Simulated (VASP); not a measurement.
# LuSe (I4/mmm) in VASP: a series of runs, part 2 of 2

VASP 6.6.1. The steps go on from the part before.

### 3 Single point, PBEsol (21.81 Å³/atom)

Contents of INCAR:

```
PREC = Accurate ; ENCUT = 520
EDIFF = 1E-7 ; ISMEAR = 0
SIGMA = 0.15 ; LREAL = False
LASPH = True ; NELM = 80
ALGO = Normal ; ISIF = 2
LWAVE = False ; LCHARG = False
GGA = PS ; NBANDS = 22
```

Contents of KPOINTS:

```
regular mesh
0
Gamma
  16 16 16
```

Contents of POSCAR:

```
LuSe
1.0
    0.0000000000      2.7755984271      2.8316655153
    2.7755984271      0.0000000000      2.8316655153
    2.7755984271      2.7755984271      0.0000000000
Lu Se
1 1
Direct
    0.5000000000      0.5000000000      0.5000000000
    0.0000000000      0.0000000000      0.0000000000
```

Potentials or basis: VASP PAW PBE potentials, release 64 (Lu, Se).

Launch:

```
$ cat potpaw_PBE.64/Lu/POTCAR potpaw_PBE.64/Se/POTCAR > POTCAR
$ mpirun -np 1 vasp_std > vasp.out
```

Run time: 2.5 min. Hardware: 1 thread of Intel Xeon 6975P-C (Granite Rapids), shared host; peak memory 0.47 GiB.

It converged, with:

| Property | Result |
| --- | --- |
| Free energy | -12.0269 eV |
| Pressure | -1.2 GPa |
| Band gap on the k mesh | zero (an odd number of electrons rules out a gap without spin polarisation) |

Stress tensor (GPa, compression positive):
```
 0.05  0.00  0.00
 0.00  0.05  0.00
 0.00  0.00 -3.82
```

Levels at points of the mesh, in eV from the Fermi level:
| k point | band 14 | band 15 | band 16 | band 17 | band 18 | band 19 |
| --- | --- | --- | --- | --- | --- | --- |
| (0.00, 0.00, 0.00) | -2.92 | -2.92 | -0.36 | -0.17 | -0.17 | 0.12 |
| (0.50, 0.00, 0.00) | -5.16 | -5.16 | 1.56 | 2.56 | 2.64 | 2.72 |
| (0.50, 0.50, 0.00) | -3.98 | -3.98 | -2.39 | 1.11 | 1.90 | 3.75 |
| (0.50, 0.00, 0.50) | -4.09 | -4.08 | -2.40 | 1.04 | 1.97 | 3.65 |

Caveat: the PAW data sets were made with another functional, which shifts forces and pressure a little; spin-orbit coupling is left out, which moves the levels of the heavy elements; an odd number of electrons without spin polarisation forces a metal; a magnetic or distorted state may lie lower.

### 4 Single point, PBEsol (21.82 Å³/atom)

Contents of INCAR:

```
SYSTEM = LuSe
PREC = Accurate
ENCUT = 520
EDIFF = 1E-7
ISMEAR = 0
SIGMA = 0.15
LREAL = .False.
LASPH = .True.
NELM = 60
ALGO = Normal
ISIF = 2
LWAVE = .False.
LCHARG = .False.
GGA = PS
NBANDS = 22
```

Contents of KPOINTS:

```
Automatic mesh
0
Gamma
  16 16 16
  0 0 0
```

Contents of POSCAR:

```
LuSe
1.0
    0.0000000000      2.8128517256      2.7571572614
    2.8128517256      0.0000000000      2.7571572614
    2.8128517256      2.8128517256      0.0000000000
Lu Se
1 1
Direct
    0.5000000000      0.5000000000      0.5000000000
    0.0000000000      0.0000000000      0.0000000000
```

Potentials or basis: VASP PAW PBE potentials, release 64 (Lu, Se).

Launch:

```
$ cat potpaw_PBE.64/Lu/POTCAR potpaw_PBE.64/Se/POTCAR > POTCAR
$ mpirun -np 1 vasp_std > vasp.out
```

OUTCAR:

```text
SYSTEM = LuSe
   PREC = Accurate
   ENCUT = 520
   EDIFF = 1E-7
   ISMEAR = 0
   LREAL = .False.
   LASPH = .True.
   NELM = 60
   ISIF = 2
   GGA = PS

 ion  position               nearest neighbor table
   1  0.500  0.500  0.500-   2 2.76   2 2.76   2 2.81   2 2.81   2 2.81   2 2.81
   2  0.000  0.000  0.000-   1 2.76   1 2.76   1 2.81   1 2.81   1 2.81   1 2.81

  LATTYP: Found a body centered tetragonal cell.
 ALAT       =     3.9779730593
 C/A-ratio  =     1.3862121338

  Lattice vectors:

 A1 = (   0.0000000000,  -2.8128517256,  -2.7571572614)
[... 788 lines left out ...]

  FORCE on cell =-STRESS in cart. coord.  units (eV):
  Direction    XX          YY          ZZ          XY          YZ          ZX
  --------------------------------------------------------------------------------------
  -------------------------------------------------------------------------------------
  Total       -0.7104538     -0.7104538      0.4064782      0.0000000      0.0000000     -0.0000000
  in kB      -26.0892260    -26.0892260     14.9266600      0.0000000      0.0000000     -0.0000000
  external PRESSURE =     -12.4172640 kB  Pullay stress =       0.0000000 kB

 VOLUME and BASIS-vectors are now :
 -----------------------------------------------------------------------------
  energy-cutoff  :      520.00
  volume of cell :       43.63
      direct lattice vectors                 reciprocal lattice vectors
     0.000000000  2.812851726  2.757157261    -0.177755548  0.177755548  0.181346203
     2.812851726  0.000000000  2.757157261     0.177755548 -0.177755548  0.181346203
     2.812851726  2.812851726  0.000000000     0.177755548  0.177755548 -0.181346203

 POSITION                                       TOTAL-FORCE (eV/Angst)
 -----------------------------------------------------------------------------------
      2.81285      2.81285      2.75716         0.000000      0.000000      0.000000
      0.00000      0.00000      0.00000         0.000000      0.000000      0.000000
 -----------------------------------------------------------------------------------
    total drift:                                0.000000     -0.000000      0.000000

  FREE ENERGIE OF THE ION-ELECTRON SYSTEM (eV)
  ---------------------------------------------------
  free  energy   TOTEN  =       -12.0266233552 eV

  energy  without entropy=      -12.0155695895  energy(sigma->0) =      -12.02109647
```

Run time: 2.6 min. Hardware: 1 thread of Intel Xeon 6975P-C (Granite Rapids), shared host; peak memory 0.47 GiB.

What came out:

| Quantity | Value |
| --- | --- |
| Free energy | -12.0266 eV |
| Pressure | -1.2 GPa |
| Band gap on the k mesh | zero (an odd number of electrons rules out a gap without spin polarisation) |

Levels at points of the mesh, in eV from the Fermi level:
| k point | band 14 | band 15 | band 16 | band 17 | band 18 | band 19 |
| --- | --- | --- | --- | --- | --- | --- |
| (0.00, 0.00, 0.00) | -2.95 | -2.90 | -0.30 | -0.30 | -0.11 | 0.13 |
| (0.50, 0.00, 0.00) | -5.16 | -5.16 | 1.56 | 2.56 | 2.65 | 2.72 |
| (0.50, 0.50, 0.00) | -4.12 | -4.12 | -2.40 | 1.03 | 1.99 | 3.72 |
| (0.50, 0.00, 0.50) | -4.02 | -4.01 | -2.39 | 1.07 | 1.93 | 3.67 |

Caveat: the PAW data sets were made with another functional, which shifts forces and pressure a little; spin-orbit coupling is left out, which moves the levels of the heavy elements; an odd number of electrons without spin polarisation forces a metal; a magnetic or distorted state may lie lower.

### 5 Single point, PBEsol (22.24 Å³/atom)

This run uses another cell than the first one, of 22.24 Å³/atom.

INCAR, as its differences from that of step 4:

```diff
@@ -3,3 +3,3 @@
 ENCUT = 520
-EDIFF = 1E-7
+EDIFF = 1E-6
 ISMEAR = 0
```

Contents of KPOINTS:

```
regular mesh
0
Gamma
  16 16 16
  0 0 0
```

Contents of POSCAR:

```
LuSe
1.0
    0.0000000000      2.7749901832      2.8884872817
    2.7749901832      0.0000000000      2.8884872817
    2.7749901832      2.7749901832      0.0000000000
Lu Se
1 1
Direct
    0.5000000000      0.5000000000      0.5000000000
    0.0000000000      0.0000000000      0.0000000000
```

Launch:

```
$ cat potpaw_PBE.64/Lu/POTCAR potpaw_PBE.64/Se/POTCAR > POTCAR
$ mpirun -np 1 vasp_std > vasp.out
```

It took 2.5 min on 1 thread of Intel Xeon 6975P-C (Granite Rapids), shared host; peak memory 0.47 GiB.

It converged, with:

```
Free energy            : -11.9972 eV
Pressure               : -2.6 GPa
Band gap on the k mesh : zero (an odd number of electrons rules out a gap without spin polarisation)
```

Stress tensor (GPa, compression positive):
```
-0.34  0.00  0.00
 0.00 -0.34  0.00
 0.00  0.00 -7.01
```

Levels at points of the mesh, in eV from the Fermi level:
```
           k point  band 14  band 15  band 16  band 17  band 18  band 19
(0.00, 0.00, 0.00)    -2.94    -2.94    -0.46    -0.15    -0.09    -0.09
(0.50, 0.00, 0.00)    -5.12    -5.11     1.50     2.50     2.56     2.71
(0.50, 0.50, 0.00)    -3.93    -3.93    -2.33     1.06     1.82     3.66
(0.50, 0.00, 0.50)    -4.15    -4.10    -2.33     0.90     1.98     3.46
```

Caveat: the stress differs along the axes, from -7 to -0 GPa; the PAW data sets were made with another functional, which shifts forces and pressure a little; spin-orbit coupling is left out, which moves the levels of the heavy elements; an odd number of electrons without spin polarisation forces a metal; a magnetic or distorted state may lie lower.

### 6 The runs side by side

```tsv
cell	gap on the mesh (eV)	pressure (GPa)
a = 3.995, b = 3.995, c = 3.873 Å, angles 61.0, 61.0, 58.0°, 2 atoms	none	-0.4
a = 3.965, b = 3.965, c = 3.925 Å, angles 60.3, 60.3, 59.3°, 2 atoms	none	-1.2
a = 3.939, b = 3.939, c = 3.978 Å, angles 59.7, 59.7, 60.7°, 2 atoms	none	-1.2
a = 4.005, b = 4.005, c = 3.924 Å, angles 60.7, 60.7, 58.7°, 2 atoms	none	-2.6
```

Alike in all rows: task single point; level PBEsol; potentials or basis VASP PAW PBE potentials, release 64 (Lu, Se); no spin polarisation; k mesh 16 × 16 × 16; cutoff (eV) 520; smearing gaussian 0.15 eV.

Caveats: the PAW data sets were made with another functional, which shifts forces and pressure a little; spin-orbit coupling is left out, which moves the levels of the heavy elements; an odd number of electrons without spin polarisation forces a metal; a magnetic or distorted state may lie lower; the stress differs along the axes, from -7 to 3 GPa (at least some runs); the stress differs along the axes, from -7 to -0 GPa (at least some runs).

Absolute energies hang on the potentials; compare differences alone.
